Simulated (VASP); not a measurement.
VASP inputs for YP (distorted rocksalt)

INCAR

```
GGA = PS
LASPH = .TRUE.
NSW = 0
NBANDS = 15
SIGMA = 0.02
PREC = Accurate
EDIFF = 1E-7
ISIF = 2
LCHARG = .FALSE.
ISMEAR = -1
NELM = 120
ENCUT = 520
LWAVE = .FALSE.
LREAL = .FALSE.
IBRION = -1
```

KPOINTS

```
KPOINTS created by Atomic Simulation Environment
0
Gamma
6 6 6
0 0 0
```

POSCAR

```
Y  P
 1.0000000000000000
     0.0154000000000000    2.8700999999999999    2.9268000000000001
     2.9192999999999998    0.0422000000000000    2.8999999999999999
     2.9453999999999998    2.8694000000000002    0.0161000000000000
 Y   P
   1   1
Cartesian
  5.6765492599999989  2.7716860400000001  2.8962246199999999
  2.9113541599999997  2.6207747399999999  2.9804754299999998
```

VASP ran with the recommended PBE PAW datasets (16 valence electrons in the cell).

Q: Predict the results.

A: gap between bands v and c on the k mesh -0.01 eV (bands overlap: a metal); least direct gap on the k mesh 0.81 eV; pressure -6.0 GPa; largest force 0.75 eV/Å.

Run time: the PBEsol single point behind this (2 atoms in its input) took 78 s of wall time on one MPI rank of Intel Xeon Platinum 8488C. The command was `mpirun -np 1 vasp_std`. The host was shared with other jobs, which can slow a run.
